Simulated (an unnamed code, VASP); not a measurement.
## Cross-check of H4CO (CH3OH) between VASP and the unnamed code

Wanted: the spread between two codes on one cell, functional and k mesh.

Main program and level: unnamed code; plane waves, with VASP 6.6.1 beside it; single point at RPBE.

## (1) The structure

The cell holds 6 atoms: 4 H, 1 C and 1 O. Cell: a = 14.000 Å, b = 13.500 Å, c = 15.000 Å, α = 90.0°, β = 90.0°, γ = 90.0°. Vacuum lies along a, b and c.

## (2) the unnamed code: single point, RPBE

The unnamed code runs on its default PAW (the set named soft_2) files.

With cell and atoms fixed, the geometry can't cause a difference; cores, projectors, grids and the points listed under the comparison can.

Contents of input.yaml:

```yaml
crystal:
  lattice:
    - [14.0, 0.0, 0.0]
    - [0.0, 13.5, 0.0]
    - [0.0, 0.0, 15.0]
  atoms:
    - { symbol: H, position: [0.4207914202, 0.5144352241, 0.5484321646] }
    - { symbol: H, position: [0.5788705432, 0.4931584036, 0.4307122301] }
    - { symbol: H, position: [0.5198493435, 0.4339522161, 0.5687363142] }
    - { symbol: H, position: [0.5363624491, 0.566030076, 0.5687378063] }
    - { symbol: C, position: [0.4976338325, 0.5040874231, 0.5369589006] }
    - { symbol: O, position: [0.5111493416, 0.5022693871, 0.4425156342] }
hamiltonian:
  xc: rpbe
  pseudopotentials: { kind: paw }
kpoints:
  mp_grid: { grid: [1, 1, 1] }
scf:
  occupations: { method: gaussian, width: 0.01 }
  n_extra_bands: 5
output:
  forces: true
  eigenvalues: true
```

Run with:

```
dft run input.yaml --threads 8 --pin off --max-ram 18432MiB --backend cpu --events-out ev --progress --plain --runs-dir out
```

Numbers of over 12 decimals in the logs are rounded to 6 here.

The program printed:

```text
scf.n_extra_bands = 5 over 7 filled bands (N_el = 14.0): the run solves 12 bands
Engine: dft, aarch64-unknown-linux-gnu
Pseudopotentials: kind: paw
Pseudopotential: H, paw, valence charge 1, recommended cutoff 420 eV (normal), H.paw
Pseudopotential: C, paw, valence charge 4, recommended cutoff 420 eV (normal), C.paw
Pseudopotential: O, paw, valence charge 6, recommended cutoff 420 eV (normal), O.paw
Functional definition: RPBE
  parameter kappa = 0.804
  parameter beta = 0.066725
  exchange = rpbe_x(kappa = kappa, mu = beta*pi^2/3)
  correlation = pbe_c(beta = beta)
Crystal: 6 atoms, lattice volume = 2835.000 Å³
Basis set: ecut = 420 eV, 55461 PW (Γ), exchange–correlation on 192×192×216 points (8 copies of the dense FFT grid, shifted against one another)
Bands: 12, of which v1, the nominal top of the filled ones, is band 7 counted from 1 (6 counted from 0)
Symmetry: 1 space group operations
Space group: P1 (ITA 1), of the structure as read, at distance tolerance 1.4e-4 Å
k-points: 1
Non-local potential: H, projectors of the file, l = 0: 2, l = 1: 1
Non-local potential: C, projectors of the file, l = 0: 2, l = 1: 2, l = 2: 1
Non-local potential: O, projectors of the file, l = 0: 2, l = 1: 2, l = 2: 1
PAW form: soft (Blöchl's): semilocal exchange-correlation on the pseudo side does not see the compensation charge
PAW frozen core: C, regenerated for the run's functional, and the local potential with it (the file was generated under x = pbe(κ = 0.804, μ = 0.219515), c = pbe(β = 0.066725))
PAW frozen core: O, regenerated for the run's functional, and the local potential with it (the file was generated under x = pbe(κ = 0.804, μ = 0.219515), c = pbe(β = 0.066725))
PAW one-centre angular grid: H, 110 points (default); XC on 64 Gauss nodes
PAW one-centre angular grid: C, 110 points (default); XC on 64 Gauss nodes
PAW one-centre angular grid: O, 110 points (default); XC on 64 Gauss nodes
Initial density: superposition of atomic densities (neutral atoms: chi_scale 0, normalization atom), corrected by the library's trained network
Initial wavefunctions: pseudopotential atomic-orbital guess
Functional: x = rpbe, c = pbe(β = 0.066725)
SCF iter   1: F=—  HF=-885.666988 eV  |F-HF|=—  |Δ(HF+E_count)|=         —  Δρ=8.33e-4  dr2=2.02e-2  ethr=1.77e-3  ⟨swp⟩=12.0  Hψ=131  notcnv=0
preconditioner: auto → Resta (q_TF=auto, 1.126 Å⁻¹)  ε∞=1.1  [insulator: Δε(μ)=5.522 eV  Ē_g=9.517 eV  σ=0.010 eV  W_gap=1.00  n_scr=80 (ndim 8)  ℏωp=2.2 eV  f_vac=0.918  D(μ)=0.00/eV (n_scr^D=0)  ε∞_Penn≈1.1  vacuum switching on, ρ_ref=6.6e-3 e/Å³]
SCF iter   2: F=—  HF=-885.665242 eV  |F-HF|=—  |Δ(HF+E_count)|=   1.75e-3  Δρ=4.08e-4  dr2=5.03e-3  ethr=1.44e-4  ⟨swp⟩=3.0  Hψ=33  notcnv=0  defer=1
SCF iter   3: F=—  HF=-885.668788 eV  |F-HF|=—  |Δ(HF+E_count)|=   3.55e-3  Δρ=3.04e-4  dr2=2.46e-3  ethr=3.59e-5  ⟨swp⟩=5.0  Hψ=31  notcnv=0  defer=1
SCF iter   4: F=—  HF=-885.668749 eV  |F-HF|=—  |Δ(HF+E_count)|=   3.87e-5  Δρ=5.08e-5  dr2=7.67e-5  ethr=1.76e-5  ⟨swp⟩=5.0  Hψ=31  notcnv=0  defer=1
SCF iter   5: F=—  HF=-885.668836 eV  |F-HF|=—  |Δ(HF+E_count)|=   8.64e-5  Δρ=4.36e-5  dr2=6.58e-5  ethr=5.48e-7  ⟨swp⟩=5.0  Hψ=37  notcnv=0  defer=1
SCF iter   6: F=—  HF=-885.668835 eV  |F-HF|=—  |Δ(HF+E_count)|=   1.23e-6  Δρ=6.55e-6  dr2=1.56e-6  ethr=4.70e-7  ⟨swp⟩=3.0  Hψ=21  notcnv=0  defer=1
SCF iter   7: F=-885.668844 eV  HF=-885.668843 eV  |F-HF|=2.69e-7  |Δ(HF+E_count)|=   8.65e-6  Δρ=2.04e-6  dr2=9.24e-8  ethr=7.14e-10  ⟨swp⟩=17.0  Hψ=104  notcnv=0
SCF 1 converged in 7 iterations: F = -885.668844 eV  dr2 = 9.24e-8
  greatest PAW one-centre occupation: 0.867 electrons in one spin orbital (limit 2), on the O atom at site 5 (counted from 0), in its partial waves of l = 0
SCF converged after 7 iterations
Free energy (F): -885.668844 eV
Harris-Foulkes:  -885.668843 eV  (|F-HF|=2.69e-7)
Internal energy: -885.668844 eV  (E = F + TS)
E sigma→0 (E₀):  -885.668844 eV
Fermi energy:    -3.454227 eV
--- Per-component energies (eV) ---
  E_band       = -178.501080
  E_kinetic    = 321.409831
  E_local      = -2201.586277  (includes V_loc(G=0)·N_el)
  E_nonlocal   = 80.390723
  E_hartree    = 932.597567
  E_xc         = -158.064790
  E_vxc        = -199.321245  (∫ρ·V_xc dr)
  E_paw        = -262.397254  (= ΣΔE_a)
  E_vpaw       = -44.574798  (= ΣTr[D̂ρ^β])
  E_aug_tail   = -0.003087  (compensation charges beyond the density's cutoff)
  E_ewald      = 402.020159
  E_core_change = -0.035716  (= ΣΔE_core)
  E_smearing   = -0.000000  (= −TS)
  E_closure    = -0.000000  (closes the sum)
  Σ components = -885.668844   (vs F -885.668844, Δ=0.00e0)
--- Forces (eV/Å), atoms counted from 1 ---
  atom   1  H      0.02888001    -0.00462702    -0.00127834
  atom   2  H     -0.12541232     0.01632222     0.04996885
  atom   3  H     -0.01602140     0.01592090     0.02082032
  atom   4  H     -0.01877513    -0.01200211     0.02027256
  atom   5  C      0.01778701    -0.00083303     0.16846420
  atom   6  O      0.11355363    -0.01478030    -0.25835468
  max |Σ_I F_I| component: 1.07e-4 eV/Å
--- Band table (eV) ---
  k-point 0: bands = [... 3 lower, -10.4869, -10.2108, -7.9285, -6.1904, -0.7180, -0.1261, 0.2835, 0.4624, ... 1 higher]
```

Run time: 4.5 s. Hardware: 8 threads of Arm Neoverse N1, shared host; peak memory 1.3 GiB; 20 s of CPU time.

Reading the cycles: dr2 is the Hartree energy of the density residual (eV), the measure of convergence; HF is the Harris–Foulkes estimate of the energy, which meets the free energy F at convergence.

## (3) VASP: single point, RPBE

The same cell, functional, mesh and smearing now go to VASP, with its own data sets and cutoff.

Lines of VASP's logs that name or quote its potential files are left out.

Contents of INCAR:

```
SYSTEM = H4CO
PREC = Normal
ENCUT = 400
EDIFF = 1E-05
NELM = 120
ISMEAR = 0
SIGMA = 0.01
LREAL = Auto
ALGO = Fast
GGA = RP
NBANDS = 13
LORBIT = 11
LWAVE = .FALSE.
LCHARG = .FALSE.
NCORE = 8
ISYM = 0
```

Contents of POSCAR:

```
H4CO
1.0
   14.0000000000      0.0000000000      0.0000000000
    0.0000000000     13.5000000000      0.0000000000
    0.0000000000      0.0000000000     15.0000000000
H C O
4 1 1
Direct
    0.4207914202      0.5144352241      0.5484321646
    0.5788705432      0.4931584036      0.4307122301
    0.5198493435      0.4339522161      0.5687363142
    0.5363624491      0.5660300760      0.5687378063
    0.4976338325      0.5040874231      0.5369589006
    0.5111493416      0.5022693871      0.4425156342
```

Contents of KPOINTS:

```
Automatic mesh
0
Gamma
1 1 1
0 0 0
```

The projector-augmented-wave data sets are H, C and O (PBE family, release 64).

Run with:

```
mpirun -np 8 vasp_gam
```

The program printed:

```text
[banner, memory and clock lines left out]
running    8 mpi-ranks, on    1 nodes
 distrk:  each k-point on    8 cores,    1 groups
 distr:  one band on    8 cores,    1 groups

 POSCAR found type information on POSCAR H C O
 POSCAR found :  3 types and       6 ions
|                                                                             |
|           W    W    AA    RRRRR   N    N  II  N    N   GGGG   !!!           |
|           W    W   A  A   R    R  NN   N  II  NN   N  G    G  !!!           |
|           W    W  A    A  R    R  N N  N  II  N N  N  G       !!!           |
|           W WW W  AAAAAA  RRRRR   N  N N  II  N  N N  G  GGG   !            |
|           WW  WW  A    A  R   R   N   NN  II  N   NN  G    G                |
|           W    W  A    A  R    R  N    N  II  N    N   GGGG   !!!           |
|                                                                             |
|     For optimal performance we recommend to set                             |
|       NCORE = 2 up to number-of-cores-per-socket                            |
|     NCORE specifies how many cores store one orbital (NPAR=cpu/NCORE).      |
|     This setting can greatly improve the performance of VASP for DFT.       |
|     The default, NCORE=1 might be grossly inefficient on modern             |
|     multi-core architectures or massively parallel machines. Do your        |
|     Unfortunately you need to use the default for GW and RPA                |
|     calculations (for HF NCORE is supported but not extensively tested      |
|     yet).                                                                   |
|                                                                             |

|                                                                             |
|               ----> ADVICE to this user running VASP <----                  |
|                                                                             |
|     You have a (more or less) 'small supercell' and for smaller cells       |
|     it is recommended to use the reciprocal-space projection scheme!        |
|     The real-space optimization is not efficient for small cells and it     |
|     is also less accurate ...                                               |
|     Therefore, set LREAL=.FALSE. in the INCAR file.                         |
|                                                                             |

|                                                                             |
|               ----> ADVICE to this user running VASP <----                  |
|                                                                             |
|     You enforced a specific xc type in the INCAR file but a different       |
|     [... a line on the potential file left out ...]
|     I HOPE YOU KNOW WHAT YOU ARE DOING!                                     |
|                                                                             |

 LDA part: xc-table for (Slater+PW92), standard interpolation
 POSCAR, INCAR and KPOINTS ok, starting setup
 FFT: planning ... GRIDC
 FFT: planning ... GRID_SOFT
 FFT: planning ... GRID
 WAVECAR not read
 entering main loop
       N       E                     dE             d eps       ncg     rms          rms(c)
DAV:   1     0.780557665736E+02    0.78056E+02   -0.32919E+03    42   0.434E+02
DAV:   2     0.596537201935E+01   -0.72090E+02   -0.67359E+02    36   0.122E+02
DAV:   3    -0.287654058420E+02   -0.34731E+02   -0.34571E+02    36   0.743E+01
DAV:   4    -0.330515863215E+02   -0.42862E+01   -0.42814E+01    36   0.293E+01
DAV:   5    -0.331344989747E+02   -0.82913E-01   -0.82911E-01    52   0.417E+00    0.982E+00
RMM:   6    -0.305221425300E+02    0.26124E+01   -0.49531E+00    38   0.132E+01    0.487E+00
RMM:   7    -0.300489250459E+02    0.47322E+00   -0.23160E+00    38   0.783E+00    0.248E+00
RMM:   8    -0.299207660613E+02    0.12816E+00   -0.27383E-01    36   0.345E+00    0.451E-01
RMM:   9    -0.299108746708E+02    0.98914E-02   -0.89258E-02    40   0.135E+00    0.226E-01
RMM:  10    -0.299141488918E+02   -0.32742E-02   -0.14097E-02    37   0.757E-01    0.183E-01
RMM:  11    -0.299143440453E+02   -0.19515E-03   -0.59708E-03    38   0.568E-01    0.118E-01
RMM:  12    -0.299191025946E+02   -0.47585E-02   -0.50527E-03    38   0.374E-01    0.572E-02
RMM:  13    -0.299213331531E+02   -0.22306E-02   -0.29620E-03    38   0.260E-01    0.710E-02
RMM:  14    -0.299256560787E+02   -0.43229E-02   -0.19370E-03    38   0.249E-01    0.192E-02
RMM:  15    -0.299266649639E+02   -0.10089E-02   -0.54226E-04    39   0.115E-01    0.254E-02
RMM:  16    -0.299281923674E+02   -0.15274E-02   -0.59812E-04    38   0.128E-01    0.242E-02
RMM:  17    -0.299283234102E+02   -0.13104E-03   -0.13344E-04    38   0.508E-02    0.993E-03
RMM:  18    -0.299284742704E+02   -0.15086E-03   -0.84485E-05    37   0.503E-02    0.875E-03
RMM:  19    -0.299285456072E+02   -0.71337E-04   -0.11901E-05    32   0.194E-02    0.451E-03
RMM:  20    -0.299285708982E+02   -0.25291E-04   -0.35816E-06    31   0.893E-03    0.396E-03
RMM:  21    -0.299285886361E+02   -0.17738E-04   -0.38559E-06    31   0.104E-02    0.211E-03
RMM:  22    -0.299285951332E+02   -0.64971E-05   -0.26906E-06    30   0.954E-03
   1 F= -.29928595E+02 E0= -.29928595E+02  d E =-.406887E-29
```

Parts of OUTCAR (step 3):

```text
ion  position               nearest neighbor table
   1  0.421  0.514  0.548-   5 1.10
   2  0.579  0.493  0.431-   6 0.97
   3  0.520  0.434  0.569-   5 1.10
   4  0.536  0.566  0.569-   5 1.10
   5  0.498  0.504  0.537-   1 1.10   3 1.10   4 1.10   6 1.43
   6  0.511  0.502  0.443-   2 0.97   5 1.43

 Found      1 irreducible k-points:

   k-points           NKPTS =      1   k-points in BZ     NKDIM =      1   number of bands    NBANDS=     13

   dimension x,y,z NGX =    70 NGY =   70 NGZ =   80
   dimension x,y,z NGXF=   140 NGYF=  140 NGZF=  160

   ENCUT  =  400.0 eV  29.40 Ry    5.42 a.u.  22.83 22.02 24.46*2*pi/ulx,y,z

   NELECT =      14.0000    total number of electrons

 k-points in reciprocal lattice and weights: Automatic mesh
   0.00000000  0.00000000  0.00000000       1.000

 average (electrostatic) potential at core
       1 -42.0627       2 -44.7670       3 -41.9699       4 -41.9696       5 -59.6349
       6 -80.5439

 E-fermi :  -6.1130

 k-point     1 :       0.0000    0.0000    0.0000
  band No.  band energies     occupation
    ...
      3     -12.3778      2.00000
      4     -10.5057      2.00000
      5     -10.2321      2.00000
      6      -7.9214      2.00000
      7      -6.1920      2.00000
      8      -0.7414      0.00000
      9      -0.1528      0.00000
     10       0.2369      0.00000
     11       0.4386      0.00000
     12       0.4573      0.00000
    ...

  Total       -0.9045365     -1.0459071     -0.3818450     -0.0189944      0.0116548     -0.0866504
  in kB       -0.5111915     -0.5910859     -0.2157966     -0.0107345      0.0065866     -0.0489698
  external PRESSURE =      -0.4393580 kB  Pullay stress =       0.0000000 kB

  energy-cutoff  :      400.00
  volume of cell :     2835.00
      direct lattice vectors                 reciprocal lattice vectors
    14.000000000  0.000000000  0.000000000     0.071428571  0.000000000  0.000000000
     0.000000000 13.500000000  0.000000000     0.000000000  0.074074074  0.000000000
     0.000000000  0.000000000 15.000000000     0.000000000  0.000000000  0.066666667

 POSITION                                       TOTAL-FORCE (eV/Angst)
 -----------------------------------------------------------------------------------
      5.89108      6.94488      8.22648        -0.029089      0.003586      0.005825
      8.10419      6.65764      6.46068         0.023559     -0.003653     -0.012493
      7.27789      5.85835      8.53104         0.002325     -0.037620      0.045386
      7.50907      7.64141      8.53107         0.011454      0.035069      0.045119
      6.96687      6.80518      8.05438        -0.005169      0.000308      0.192859
      7.15609      6.78064      6.63773        -0.003079      0.002310     -0.276695
 -----------------------------------------------------------------------------------
    total drift:                               -0.001799     -0.001588     -0.004141

  FREE ENERGIE OF THE ION-ELECTRON SYSTEM (eV)
  ---------------------------------------------------
  free  energy   TOTEN  =       -29.9285951332 eV

  energy  without entropy=      -29.9285951332  energy(sigma->0) =      -29.92859513

 total charge
# of ion       s       p       d       tot
------------------------------------------
    1        0.657   0.041   0.000   0.699
    2        0.638   0.114   0.000   0.752
    3        0.657   0.040   0.000   0.697
    4        0.657   0.040   0.000   0.697
    5        0.838   1.722   0.000   2.560
    6        1.591   3.590   0.000   5.181
--------------------------------------------------
tot          5.038   5.547   0.000  10.585
```

The run ends at a pressure of -0.04 GPa, with forces up to 0.28 eV/Å.

## (4) Comparison

Known differences besides the potentials themselves: the cutoff is 420 eV in the unnamed code and 400 eV in VASP (PREC = Normal, projectors in real space); the unnamed code makes its cores anew for this functional, VASP keeps those of its PBE data sets; VASP leaves aspherical gradient terms in its spheres out (LASPH is not set), the unnamed code keeps them. Total energies have different zeros and are not compared.

The two programs side by side:

| quantity | unnamed code | VASP | difference |
| --- | --- | --- | --- |
| gap on the k mesh (eV) | 5.472 | 5.451 | +0.022 |

Forces (eV/Å; atoms numbered as in POSCAR):

| atom | unnamed code x, y, z | VASP x, y, z |
| --- | --- | --- |
| H1 | 0.029, -0.005, -0.001 | -0.029, 0.004, 0.006 |
| H2 | -0.125, 0.016, 0.050 | 0.024, -0.004, -0.012 |
| H3 | -0.016, 0.016, 0.021 | 0.002, -0.038, 0.045 |
| H4 | -0.019, -0.012, 0.020 | 0.011, 0.035, 0.045 |
| C5 | 0.018, -0.001, 0.168 | -0.005, 0.000, 0.193 |
| O6 | 0.114, -0.015, -0.258 | -0.003, 0.002, -0.277 |

The forces differ by 54 meV/Å r.m.s., which is 65.8 % of the r.m.s. force of 0.08 eV/Å (both taken over all components).

## (5) What the set-up changes

Further runs change the set-up of one program: the unnamed code's method, potentials or start, or VASP's data sets, cutoff or form of LDA. The table gives the unnamed code less VASP for each quantity, since a change that brings one quantity closer may part another.

| run | r.m.s. force difference (meV/Å) | gap on the k mesh (eV) |
| --- | --- | --- |
| as above | 54 | 0.022 |
| cores kept as stored | 54 | 0.021 |
| unnamed code's larger PAW set (cutoff 1000 eV) | 66 | 0.022 |
| norm-conserving potentials (cutoff 1240 eV) | 109 | 0.017 |

Wall times of the further runs, in the table's order: the unnamed code 3.6 s, the unnamed code 19 s and the unnamed code 17 s, on 8 threads of Arm Neoverse N1, shared host.

## (6) Outcome

```yaml
r_m_s_force_difference_single_point_rpbe: 54 meV/Å
```

**Reading.** The r.m.s. force difference is 54 meV/Å (single point, RPBE), beyond the 12 meV/Å picked in this series as the mark of a large difference. Single point, RPBE, norm-conserving potentials (cutoff 1240 eV): r.m.s. force difference goes from 54 to 109 meV/Å. How closely two codes agree says nothing of how well the functional describes the real material.

[Lines on the potential files, build, host, timing and source positions are cut from VASP's logs without a mark.]

[Logs are printed without paths, hosts, clocks, repeated set-up lines and the standing remarks that a program may print on its own settings, such as how far it seeks lower states.]

[Hosts, paths, dates, database ids (printed as entryN), source tags and the programs' standing remarks are cut or masked in the printed files.]
